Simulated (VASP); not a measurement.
# LaSb (F-43m) in VASP: settings compared, part 2 of 2

VASP 6.6.1.

## (5) Single point, r2SCAN (47.19 Å³/atom)

This run uses another cell than the first one, of 47.19 Å³/atom.

Contents of POSCAR:

```
LaSb
1.0
    0.0000000000      3.6137426240      3.6137426240
    3.6137426240      0.0000000000      3.6137426240
    3.6137426240      3.6137426240      0.0000000000
La Sb
1 1
Direct
    0.0000000000      0.0000000000      0.0000000000
    0.2500000000      0.2500000000      0.2500000000
```

Contents of INCAR.step1:

```
PREC     = Accurate       # precision mode
ENCUT    = 550            # plane-wave cutoff, eV
ISMEAR   = 0              # smearing method
SIGMA    = 0.05           # smearing width, eV
LREAL    = F              # projectors in reciprocal space
LASPH    = T              # aspherical terms in the spheres
NELM     = 200            # most SCF steps
NBANDS   = 15             # bands
GGA      = PE             # functional
ALGO     = Normal         # electronic algorithm
EDIFF    = 1E-5           # SCF threshold, eV
LWAVE    = T              # write WAVECAR
LCHARG   = F              # write CHGCAR
GGA_COMPAT= F            
LMAXMIX  = 6              # l up to which the mixer works
```

Contents of INCAR.step2:

```
PREC     = Accurate       # precision mode
ENCUT    = 550            # plane-wave cutoff, eV
EDIFF    = 1E-6           # SCF threshold, eV
ISMEAR   = 0              # smearing method
SIGMA    = 0.05           # smearing width, eV
LREAL    = F              # projectors in reciprocal space
LASPH    = T              # aspherical terms in the spheres
NELM     = 200            # most SCF steps
ALGO     = Normal         # electronic algorithm
ISIF     = 2              # what is computed and relaxed
LWAVE    = F              # write WAVECAR
LCHARG   = T              # write CHGCAR
METAGGA  = R2SCAN         # meta-GGA
LMIXTAU  = T            
LELF     = T              # ELF
LVHAR    = T            
NBANDS   = 15             # bands
ISTART   = 1            
GGA_COMPAT= F            
LMAXMIX  = 6              # l up to which the mixer works
```

Contents of KPOINTS:

```
regular mesh
0
Gamma
  6 6 6
```

Potentials or basis: VASP PAW PBE potentials, release 64 (La, Sb).

Run with:

```sh
> cat potpaw_PBE.64/La/POTCAR potpaw_PBE.64/Sb/POTCAR > POTCAR
> cp INCAR.step1 INCAR
> mpirun -np 1 vasp_std > vasp.out
> cp INCAR.step2 INCAR
> mpirun -np 1 vasp_std > vasp.out
```

OUTCAR:

```text
PREC = Accurate
   ENCUT = 550
   EDIFF = 1E-6
   ISMEAR = 0
   LREAL = F
   LASPH = T
   NELM = 200
   ISIF = 2
   METAGGA = R2SCAN
   ISTART = 1

 ion  position               nearest neighbor table
   1  0.000  0.000  0.000-   2 3.13   2 3.13   2 3.13   2 3.13
   2  0.250  0.250  0.250-   1 3.13   1 3.13   1 3.13   1 3.13

  LATTYP: Found a face centered cubic cell.
 ALAT       =     7.2274852480

  Lattice vectors:

 A1 = (   0.0000000000,   3.6137426240,   3.6137426240)
 A2 = (   3.6137426240,   0.0000000000,   3.6137426240)
 A3 = (   3.6137426240,   3.6137426240,   0.0000000000)

Analysis of symmetry for initial positions (statically):
=====================================================================
 Subroutine PRICEL returns:
 Original cell was already a primitive cell.

 Routine SETGRP: Setting up the symmetry group for a
 face centered cubic supercell.

 Subroutine GETGRP returns: Found 24 space group operations
 (whereof 24 operations were pure point group operations)
 out of a pool of 48 trial point group operations.
[... 164 lines left out ...]
      2     -13.4701      2.00000
      3     -13.4701      2.00000
      4     -13.4701      2.00000
      5      -4.7657      2.00000
      6       2.3363      2.00000
      7       2.3364      2.00000
      8       2.3364      2.00000
      9       5.3853      0.00000
     10       6.0403      0.00000
     11       6.0403      0.00000
     12       6.0404      0.00000
     13       6.1455      0.00000
     14       6.1455      0.00000
[... 257 lines left out ...]
      2     -13.6078      2.00000
      3     -13.5257      2.00000
      4     -13.5142      2.00000
      5      -4.1227      2.00000
      6       1.9344      2.00000
      7       2.7732      2.00000
      8       3.3117      2.00000
      9       4.8448      0.00000
     10       5.8321      0.00000
     11       5.9712      0.00000
     12       6.0291      0.00000
     13       6.0728      0.00000
     14       6.1420      0.00000
     15       6.2076      0.00000

------------------------ aborting loop because EDIFF is reached ----------------------------------------

  FORCE on cell =-STRESS in cart. coord.  units (eV):
  Direction    XX          YY          ZZ          XY          YZ          ZX
  --------------------------------------------------------------------------------------
  -------------------------------------------------------------------------------------
  Total        0.4104704      0.4104704      0.4104704      0.0000000      0.0000000      0.0000000
  in kB        6.9677216      6.9677216      6.9677216      0.0000000      0.0000000      0.0000000
  external PRESSURE =       6.9677216 kB  Pullay stress =       0.0000000 kB

 VOLUME and BASIS-vectors are now :
 -----------------------------------------------------------------------------
  energy-cutoff  :      550.00
  volume of cell :       94.38
      direct lattice vectors                 reciprocal lattice vectors
     0.000000000  3.613742624  3.613742624    -0.138360711  0.138360711  0.138360711
     3.613742624  0.000000000  3.613742624     0.138360711 -0.138360711  0.138360711
     3.613742624  3.613742624  0.000000000     0.138360711  0.138360711 -0.138360711

 POSITION                                       TOTAL-FORCE (eV/Angst)
 -----------------------------------------------------------------------------------
      0.00000      0.00000      0.00000         0.000000      0.000000      0.000000
      1.80687      1.80687      1.80687        -0.000000     -0.000000     -0.000000
 -----------------------------------------------------------------------------------
    total drift:                                0.000000      0.000000      0.000000

  FREE ENERGIE OF THE ION-ELECTRON SYSTEM (eV)
  ---------------------------------------------------
  free  energy   TOTEN  =       -57.3758925898 eV

  energy  without entropy=      -57.3758925898  energy(sigma->0) =      -57.37589259
```

OUTCAR.step1:

```text
PREC = Accurate
   ENCUT = 550
   ISMEAR = 0
   LREAL = F
   LASPH = T
[... 497 lines left out ...]
 -----------------------------------------------------------------------------------
      0.00000      0.00000      0.00000         0.000000      0.000000      0.000000
      1.80687      1.80687      1.80687        -0.000000     -0.000000     -0.000000
 -----------------------------------------------------------------------------------
    total drift:                               -0.000000     -0.000000     -0.000000

  FREE ENERGIE OF THE ION-ELECTRON SYSTEM (eV)
  ---------------------------------------------------
  free  energy   TOTEN  =       -10.4858199161 eV

  energy  without entropy=      -10.4858199161  energy(sigma->0) =      -10.48581992
```

It took 93 s on 1 thread of Intel Xeon 8259CL, shared host; peak memory 0.28 GiB.

What came out:

| Item | Value |
| --- | --- |
| Free energy | -57.3759 eV |
| Pressure | 0.7 GPa |
| Band gap on the k mesh | 1.53 eV |

Caveat: the PAW data sets were made with another functional, which shifts forces and pressure a little; spin-orbit coupling is left out, which moves the levels of the heavy elements.

## (6) Single point, r2SCAN

This run uses another cell than the first one, of 48.50 Å³/atom.

Contents of POSCAR:

```
LaSb
1.0
    0.0000000000      3.6468388680      3.6468388680
    3.6468388680      0.0000000000      3.6468388680
    3.6468388680      3.6468388680      0.0000000000
La Sb
1 1
Direct
    0.0000000000      0.0000000000      0.0000000000
    0.2500000000      0.2500000000      0.2500000000
```

Contents of INCAR.step1:

```
PREC = Accurate
ENCUT = 550
ISMEAR = 0
SIGMA = 0.05
LREAL = F
LASPH = T
NELM = 200
NBANDS = 15
GGA = PE
ALGO = Normal
EDIFF = 1E-5
LWAVE = T
LCHARG = F
GGA_COMPAT = F
LMAXMIX = 6
```

Contents of INCAR.step2:

```
PREC = Accurate
ENCUT = 550
EDIFF = 1E-6
ISMEAR = 0
SIGMA = 0.05
LREAL = F
LASPH = T
NELM = 200
ALGO = Normal
ISIF = 2
LWAVE = F
LCHARG = F
METAGGA = R2SCAN
LMIXTAU = T
NBANDS = 15
ISTART = 1
GGA_COMPAT = F
LMAXMIX = 6
```

KPOINTS is that of step 5.

Potentials or basis: VASP PAW PBE potentials, release 64 (La, Sb).

Run with:

```sh
> cat potpaw_PBE.64/La/POTCAR potpaw_PBE.64/Sb/POTCAR > POTCAR
> cp INCAR.step1 INCAR
> mpirun -np 1 vasp_std > vasp.out
> cp INCAR.step2 INCAR
> mpirun -np 1 vasp_std > vasp.out
```

Run time: 1.7 min. Hardware: 1 thread of Intel Xeon 8259CL, shared host; peak memory 0.29 GiB.

The run converged. Its results:

| Quantity | Value |
| --- | --- |
| Free energy | -57.3795 eV |
| Pressure | -0.3 GPa |
| Band gap on the k mesh | 1.56 eV |

Levels at points of the mesh, in eV from the valence-band top:
| k point | band 4 | band 5 | band 6 | band 7 | band 8 | band 9 | band 10 | band 11 | band 12 | band 13 |
| --- | --- | --- | --- | --- | --- | --- | --- | --- | --- | --- |
| (0.00, 0.00, 0.00) | -16.84 | -8.01 | -0.92 | -0.92 | -0.92 | 2.05 | 2.66 | 2.66 | 2.66 | 2.75 |
| (0.50, 0.00, 0.00) | -16.86 | -7.57 | -1.19 | -0.60 | -0.60 | 2.43 | 2.55 | 2.56 | 2.56 | 2.72 |
| (0.50, 0.50, 0.00) | -16.88 | -7.41 | -1.65 | -0.01 | -0.01 | 1.61 | 2.50 | 2.61 | 2.66 | 2.66 |

Caveat: the PAW data sets were made with another functional, which shifts forces and pressure a little; spin-orbit coupling is left out, which moves the levels of the heavy elements. A k mesh can miss the band edges.

## (7) Overview

| level | cell | cutoff (eV) | gap on the mesh (eV) | pressure (GPa) |
| --- | --- | --- | --- | --- |
| PBE | a = 5.010 Å, angles 60.0°, 2 atoms | 500 | 1.23 | 3.1 |
| PBE | a = 5.157 Å, angles 60.0°, 2 atoms | 500 | 1.33 | -0.2 |
| r2SCAN | a = 5.076 Å, angles 60.0°, 2 atoms | 550 | 1.51 | 1.5 |
| r2SCAN | a = 5.111 Å, angles 60.0°, 2 atoms | 550 | 1.53 | 0.7 |
| r2SCAN | a = 5.157 Å, angles 60.0°, 2 atoms | 550 | 1.56 | -0.3 |

Alike in all rows: task single point; potentials or basis VASP PAW PBE potentials, release 64 (La, Sb); no spin polarisation; k mesh 6 × 6 × 6; smearing gaussian 0.05 eV.

Caveats: spin-orbit coupling is left out, which moves the levels of the heavy elements; the PAW data sets were made with another functional, which shifts forces and pressure a little (at least some runs); the cell stands under pressure (at least some runs).

Absolute energies hang on the potentials; compare differences alone.
